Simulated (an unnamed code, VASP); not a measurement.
# Cross-check of SnS2 between VASP and the unnamed code, part 3 of 3

Aim: how closely do two programs agree when they are given the same cell, functional and k mesh? The cell is taken from a series of runs on this material, whose earlier steps may have relaxed, scaled, displaced or heated it; both programs get it as it stands.

VASP 6.6.1 and the unnamed code.

So far: Set-up; VASP: zone-centre phonons, PBE with D3(BJ).

**3. The unnamed code: zone-centre phonons, PBE with D3(BJ)**

Level of this step: the unnamed code beside VASP: Kohn-Sham DFT, plane waves, PBE with D3(BJ) (unnamed code).

The unnamed code runs on its PAW soft_1 files.

The same cell, functional and mesh now go to the unnamed code, which takes its cutoff from its data sets.

File input.yaml:

```yaml
crystal:
  lattice:
    - [3.667855842, 0.0, 0.0]
    - [-1.833927921, 3.1764563366, 0.0]
    - [0.0, 0.0, 53.28002888]
  atoms:
    - { symbol: Sn, position: [0.0, 0.0, 0.1793469439] }
    - { symbol: S, position: [0.3333333333, 0.6666666667, 0.2071237686] }
    - { symbol: S, position: [0.6666666667, 0.3333333333, 0.1515244452] }
    - { symbol: Sn, position: [0.0, 0.0, 0.2884758196] }
    - { symbol: S, position: [0.3333333333, 0.6666666667, 0.3162362935] }
    - { symbol: S, position: [0.6666666667, 0.3333333333, 0.2607153457] }
    - { symbol: Sn, position: [0.0, 0.0, 0.3976046953] }
    - { symbol: S, position: [0.3333333333, 0.6666666667, 0.425427194] }
    - { symbol: S, position: [0.6666666667, 0.3333333333, 0.3698278706] }
  periodic: [true, true, false]
kpoints:
  mp_grid: { grid: [9, 9, 1] }
hamiltonian:
  xc: pbe
  dispersion: d3bj
  pseudopotentials: { kind: paw, paw: { folder: soft_1 } }
scf:
  occupations: { method: fixed }
output:
  eigenvalues: true
phonons:
  method: dfpt
```

On the command line:

```console
> dft run input.yaml --threads 8 --pin off --max-ram 20480MiB --backend cpu --events-out ev --progress --plain --runs-dir out
```

Numbers of over 12 decimals in the logs are rounded to 6 here.

The program printed:

```text
Warning: crystal.symmetry: narrowed to the stabiliser of the run's FFT grids — unitary ops 12 → 6. A phonons.method: dfpt run fills in the rows of the dynamical matrix that it does not solve by its symmetry operations, which is exact only for operations that map its FFT grids onto themselves: filled in by any other, the frequencies could depend on the order in which like atoms are typed, or, by more than the grids' own error, on where the crystal sits among the grids' points. Excluded: 6 operations. The run can therefore solve more perturbations, solve them on more k-points, or both, and cost more. [rest of the remark cut]
Engine: dft, aarch64-unknown-linux-gnu
Pseudopotentials: kind: paw
Pseudopotential: Sn, paw, valence charge 14, recommended cutoff 420 eV (normal), soft_1/Sn.paw
Pseudopotential: S, paw, valence charge 6, recommended cutoff 420 eV (normal), soft_1/S.paw
Functional definition: PBE
  parameter kappa = 0.804
  parameter beta = 0.066725
  exchange = pbe_x(kappa = kappa, mu = beta*pi^2/3)
  correlation = pbe_c(beta = beta)
Crystal: 9 atoms, lattice volume = 620.754 Å³
Basis set: ecut = 420 eV, 12095 PW (Γ), exchange–correlation on 50×50×720 points (8 copies of the dense FFT grid, shifted against one another)
Bands: 48, of which v1, the nominal top of the filled ones, is band 39 counted from 1 (38 counted from 0)
Symmetry: 12 space group operations
k-points: 25 of 81 (irreducible under 2 space group operations, time reversal used)
Non-local potential: Sn, projectors of the file, l = 0: 2, l = 1: 2, l = 2: 2, l = 3: 1
Non-local potential: S, projectors of the file, l = 0: 2, l = 1: 2, l = 2: 1
PAW form: soft (Blöchl's): semilocal exchange-correlation on the pseudo side does not see the compensation charge
PAW one-centre angular grid: Sn, 590 points (default); XC on 64 Gauss nodes
PAW one-centre angular grid: S, 110 points (default); XC on 64 Gauss nodes
Initial density: superposition of atomic densities (neutral atoms: chi_scale 0, normalization atom)
Initial wavefunctions: pseudopotential atomic-orbital guess
Functional: x = pbe(κ = 0.804, μ = 0.219515), c = pbe(β = 0.066725)
SCF iter   1: F=—  HF=-23492.711763 eV  |F-HF|=—  |Δ(HF+E_count)|=         —  Δρ=2.32e-2  dr2=5.32e0  ethr=3.10e-3  ⟨swp⟩=7.6  Hψ=6261  notcnv=0  defer=159
preconditioner: auto → Resta (q_TF=auto, 1.931 Å⁻¹)  ε∞=1.7  [insulator: Δε(μ)=1.986 eV  Ē_g=15.209 eV  n_scr=32 (ndim 8)  ℏωp=13.2 eV  f_vac=0.658  ε∞_Penn≈1.7  vacuum switching on, ρ_ref=1.7e-2 e/Å³]
SCF iter   2: F=—  HF=-23491.242298 eV  |F-HF|=—  |Δ(HF+E_count)|=    1.47e0  Δρ=9.67e-3  dr2=4.88e-1  ethr=3.10e-3  ⟨swp⟩=4.7  Hψ=3079  notcnv=0  defer=157
SCF iter   3: F=—  HF=-23491.180769 eV  |F-HF|=—  |Δ(HF+E_count)|=   6.15e-2  Δρ=4.65e-3  dr2=8.84e-2  ethr=6.25e-4  ⟨swp⟩=3.9  Hψ=2006  notcnv=0  defer=175
SCF iter   4: F=—  HF=-23491.187331 eV  |F-HF|=—  |Δ(HF+E_count)|=   6.56e-3  Δρ=1.13e-3  dr2=2.72e-2  ethr=1.13e-4  ⟨swp⟩=3.8  Hψ=2537  notcnv=0  defer=175
SCF iter   5: F=—  HF=-23491.192493 eV  |F-HF|=—  |Δ(HF+E_count)|=   5.16e-3  Δρ=1.06e-3  dr2=6.39e-2  ethr=3.49e-5  ⟨swp⟩=4.8  Hψ=2081  notcnv=0  defer=175  recentre
SCF iter   6: F=—  HF=-23491.185700 eV  |F-HF|=—  |Δ(HF+E_count)|=   6.79e-3  Δρ=3.59e-4  dr2=2.17e-3  ethr=3.49e-5  ⟨swp⟩=4.0  Hψ=1782  notcnv=0  defer=175
SCF iter   7: F=—  HF=-23491.185813 eV  |F-HF|=—  |Δ(HF+E_count)|=   1.13e-4  Δρ=8.63e-5  dr2=1.79e-4  ethr=2.78e-6  ⟨swp⟩=3.3  Hψ=2155  notcnv=0  defer=175
SCF iter   8: F=—  HF=-23491.185827 eV  |F-HF|=—  |Δ(HF+E_count)|=   1.39e-5  Δρ=3.65e-5  dr2=1.22e-5  ethr=2.30e-7  ⟨swp⟩=2.9  Hψ=2075  notcnv=0  defer=175
SCF iter   9: F=—  HF=-23491.185827 eV  |F-HF|=—  |Δ(HF+E_count)|=   8.35e-9  Δρ=2.40e-5  dr2=6.66e-6  ethr=1.56e-8  ⟨swp⟩=3.1  Hψ=2622  notcnv=0  defer=173
SCF iter  10: F=—  HF=-23491.185860 eV  |F-HF|=—  |Δ(HF+E_count)|=   3.27e-5  Δρ=1.25e-5  dr2=1.93e-6  ethr=8.54e-9  ⟨swp⟩=2.4  Hψ=2235  notcnv=0  defer=166
SCF iter  11: F=—  HF=-23491.185859 eV  |F-HF|=—  |Δ(HF+E_count)|=   4.19e-7  Δρ=2.54e-6  dr2=1.19e-7  ethr=2.47e-9  ⟨swp⟩=2.4  Hψ=2132  notcnv=0  defer=166
SCF iter  12: F=—  HF=-23491.185859 eV  |F-HF|=—  |Δ(HF+E_count)|=   2.42e-8  Δρ=8.32e-7  dr2=1.44e-8  ethr=1.53e-10  ⟨swp⟩=3.2  Hψ=2538  notcnv=0  defer=166
SCF iter  13: F=—  HF=-23491.185859 eV  |F-HF|=—  |Δ(HF+E_count)|=   1.45e-9  Δρ=2.39e-7  dr2=7.04e-10  ethr=1.85e-11  ⟨swp⟩=3.3  Hψ=2186  notcnv=0  defer=166
SCF iter  14: F=-23491.185859 eV  HF=-23491.185859 eV  |F-HF|=3.75e-10  |Δ(HF+E_count)|=  1.78e-10  Δρ=7.61e-8  dr2=6.23e-11  ethr=1.00e-12  ⟨swp⟩=34.0  Hψ=15753  notcnv=0
SCF 1 converged in 14 iterations: F = -23491.185859 eV  dr2 = 6.23e-11
  greatest PAW one-centre occupation: 0.993 electrons in one spin orbital (limit 2), on the Sn atom at site 6 (counted from 0), in its partial waves of l = 2
DFPT response loops at Γ: preconditioner auto → none (the input reference at scf.mixing.eps_inf says where Resta's filter doesn't serve); β = 0.50; Broyden in place of MSR1
SCF converged after 14 iterations
Free energy (F): -23491.185859 eV
Harris-Foulkes:  -23491.185859 eV  (|F-HF|=3.75e-10)
Internal energy: -23491.185859 eV  (E = F + TS)
E sigma→0 (E₀):  -23491.185859 eV
Fermi energy:    -6.670647 eV
--- Per-component energies (eV) ---
  E_band       = -1378.559218
  E_kinetic    = 1136.936911
  E_local      = -368474.550709  (includes V_loc(G=0)·N_el)
  E_nonlocal   = 643.227000
  E_hartree    = 183543.782204
  E_xc         = -907.035660
  E_vxc        = -732.329593  (∫ρ·V_xc dr)
  E_paw        = -16767.309840  (= ΣΔE_a)
  E_vpaw       = -1039.410827  (= ΣTr[D̂ρ^β])
  E_aug_tail   = 0.000883  (compensation charges beyond the density's cutoff)
  E_ewald      = 177336.411197
  E_disp       = -2.647845  (pairwise vdW)
  E_smearing   = -0.000000  (= −TS)
  E_closure    = -0.000000  (closes the sum)
  Σ components = -23491.185859   (vs F -23491.185859, Δ=0.00e0)
--- Band table (eV; the first three rows and the last of 25) ---
  k-point 0: bands = [... 35 lower, -6.8862, -6.8763, -6.8469, -6.8469, -4.6418, -4.1917, -3.7468, -2.9760, ... 5 higher]
  k-point 1: bands = [... 35 lower, -6.8915, -6.8007, -6.7616, -6.7453, -4.0443, -3.8701, -3.7003, -2.3860, ... 5 higher]
  k-point 2: bands = [... 35 lower, -6.9614, -6.8377, -6.7900, -6.7488, -4.2752, -4.0427, -3.8354, -2.0267, ... 5 higher]
  k-point 24: bands = [... 35 lower, -7.5446, -7.0940, -6.9740, -6.9103, -4.1957, -4.0373, -3.9366, -1.3119, ... 5 higher]
--- Phonons (Γ-DFPT): 18 representative perturbations + reference, on 25 of 81 k-points (Σ response iterations 74) ---
  ASR residual: 9.472e-5 → 0.000e0 eV/Å²; symmetrization residual: 2.190e-5 eV/Å²
  The last average, over the group as it would stand without the narrowing to the FFT grids, took up to 1.418e-5 eV/Å² of the zone centre's force constants
  pairwise dispersion correction: d3bj (s6 = 1.0, s8 = 0.7875, a1 = 0.4289, a2_bohr = 4.4407), with the weights of each atom's references fixed at the reference crystal's, and the forces and stress that the weights' published response gives there kept as a pressure on the atom's counted neighbours (hamiltonian.dispersion)
  ASR residual per site (eV/Å²): 9.47e-5 3.11e-5 4.24e-5 3.01e-5 2.03e-5 2.44e-5 9.04e-5 3.06e-5 2.21e-5
  Γ frequencies (cm⁻¹): 0.00 0.00 0.00 14.47 14.47 23.12 25.64 25.64 39.67 191.58 191.58 193.16 193.16 197.71 197.71 201.07 201.07 209.04 209.04 211.58 211.58 301.04 302.80 305.62 348.74 350.34 351.35
  non-analytic LO–TO correction: not included (Born effective charges unavailable; polar crystals: no LO–TO splitting at Γ)
```

The job ended after 3.6 min (8 threads of Arm Neoverse V2, shared host; peak memory 3.4 GiB).

**4. Side by side**

Known differences besides the potentials themselves: fixed occupations in the unnamed code, narrow Gaussian smearing in VASP; the unnamed code cuts the interaction across the vacuum, VASP repeats the sheet without a dipole correction; the cutoff is 420 eV in the unnamed code and 500 eV in VASP; the unnamed code takes the dispersion share of the force constants at frozen C6 weights, VASP differentiates the full forces; VASP uses finite displacements, the unnamed code perturbation theory. Total energies have different zeros and are not compared.

The two programs side by side:

```tsv
quantity	unnamed code	VASP	difference
optical mode 1 to 2 (cm⁻¹)	14.5	17.5	-3.1
optical mode 3 (cm⁻¹)	23.1	23.4	-0.2
optical mode 4 to 5 (cm⁻¹)	25.6	27.7	-2.0
optical mode 6 (cm⁻¹)	39.7	39.5	+0.2
optical mode 7 to 8 (cm⁻¹)	191.6	190.4	+0.61 %
optical mode 9 to 10 (cm⁻¹)	193.2	192.0	+0.63 %
optical mode 11 to 12 (cm⁻¹)	197.7	196.5	+0.61 %
optical mode 13 to 14 (cm⁻¹)	201.1	199.8	+0.63 %
optical mode 15 to 16 (cm⁻¹)	209.0	207.8	+0.61 %
optical mode 17 to 18 (cm⁻¹)	211.6	210.2	+0.65 %
optical mode 19 (cm⁻¹)	301.0	301.2	-0.04 %
optical mode 20 (cm⁻¹)	302.8	303.0	-0.06 %
optical mode 21 (cm⁻¹)	305.6	305.7	-0.03 %
optical mode 22 (cm⁻¹)	348.7	348.7	+0.02 %
optical mode 23 (cm⁻¹)	350.3	351.4	-0.30 %
optical mode 24 (cm⁻¹)	351.4	352.3	-0.27 %
```

Modes are paired by rising frequency, not by their patterns, so a pair may set unlike modes beside each other; they are those without the splitting of longitudinal modes. Where the cell holds vacuum, a pressure given here is an average over it and none of the material.

**5. Outcome**

* r.m.s. difference of the optical zone-centre modes, each program's sorted by frequency (zone-centre phonons, PBE with D3(BJ)): 1.4 cm⁻¹
* difference in optical mode 17 to 18 (zone-centre phonons, PBE with D3(BJ)): +0.7 %

The r.m.s. difference of the optical zone-centre modes, each program's sorted by frequency is 1.4 cm⁻¹ (zone-centre phonons, PBE with D3(BJ)). Among the rows given in per cent, the largest difference of the zone-centre phonons, PBE with D3(BJ) pair is in optical mode 17 to 18, +0.7 %. Such differences can come from data sets, numerical settings and the points named under the comparisons, not from the functional's error against experiment.

[Lines on the potential files, build, host, timing and source positions are cut from VASP's logs without a mark.]

[Logs are printed without paths, hosts, clocks, repeated set-up lines and the standing remarks that a program may print on its own settings, such as how far it seeks lower states.]

[Hosts, paths, dates, database ids (printed as entryN), source tags and the programs' standing remarks are cut or masked in the printed files.]

[VASP runs that did not converge can be left out without a line of their own.]
